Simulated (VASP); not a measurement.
**TlI (space group Pm-3m): computed properties**

Calculation: r2SCAN meta-GGA, VASP's PBE PAW potentials (set 64) (plane waves; VASP).

```json
{
  "space_group": "Pm-3m (221)",
  "cell": "a = 4.242 Å, b = 4.242 Å, c = 4.242 Å, α = 90.00°, β = 90.00°, γ = 90.00°",
  "volume_per_atom": "38.16 Å³/atom",
  "band gap (over mesh and band path)": "2.07 eV",
  "smallest direct gap (over mesh and band path)": "2.48 eV",
  "band_edge_character_without_spin_orbit_coupling": "indirect, Γ-R at 0.33 to R",
  "band_gap_with_spin_orbit_coupling": "1.30 eV",
  "density": "7.21 g/cm³"
}
```

```cif
data_ITl
_chemical_formula_sum 'Tl1 I1'
_space_group_name_H-M_alt 'P 1'
_space_group_IT_number 1
_cell_length_a 4.24166
_cell_length_b 4.24166
_cell_length_c 4.24166
_cell_angle_alpha 90.000
_cell_angle_beta 90.000
_cell_angle_gamma 90.000
loop_
_space_group_symop_operation_xyz
  'x, y, z'
loop_
_atom_site_label
_atom_site_type_symbol
_atom_site_fract_x
_atom_site_fract_y
_atom_site_fract_z
_atom_site_occupancy
Tl1 Tl 0.00000 0.00000 0.00000 1
I1 I 0.50000 0.50000 0.50000 1
```

Unless said otherwise, spin-orbit coupling is left out, though it shifts the bands of the heavy elements here.

The structure comes from a computed database's TlI entry (Pm-3m); how it stands against other phases isn't given here. It was relaxed first. Symmetry was kept, so distortions that lower it aren't found.
